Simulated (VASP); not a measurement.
Here is a VASP 6.6.1 calculation.

INCAR

```
  PREC = Accurate
  ENCUT = 520
  EDIFF = 1E-6
  ISMEAR = -1
  SIGMA = 0.1
  LREAL = False
  LASPH = True
  NELM = 100
  ALGO = Normal
  ISIF = 2
  LWAVE = False
  LCHARG = False
  GGA = CA
  NBANDS = 11
```

The input KPOINTS:

```
regular mesh
0
Gamma
  16 16 16
```

File POSCAR:

```
Ni
1.0
    2.3458012440      0.0000000000      0.0000000000
    0.0000000000      2.3458012440      0.0000000000
    0.0000000000      0.0000000000      2.3458012440
Ni
1
Direct
    0.0000000000      0.0000000000      0.0000000000
```

Potentials or basis: VASP PAW LDA potentials, release 64 (Ni).

The run is started by

```sh
$ cat potpaw_LDA.64/Ni/POTCAR > POTCAR
$ mpirun -np 1 vasp_std > vasp.out
```

(1) What does it give for the band gap on the k mesh?

(2) What does it give for the pressure?

Answers

(1) none (metal or under the smearing width).

(2) -16.2 GPa.

Caveat: so large a pressure means that the cell lies far from this level's equilibrium, or that cutoff or potentials fall short; the run has no spin polarisation.

The LDA single point behind this took 29 s (wall time) on one MPI rank of Intel Xeon Platinum 8175M (Skylake/Cascade Lake). The host was shared, so the time is rough.
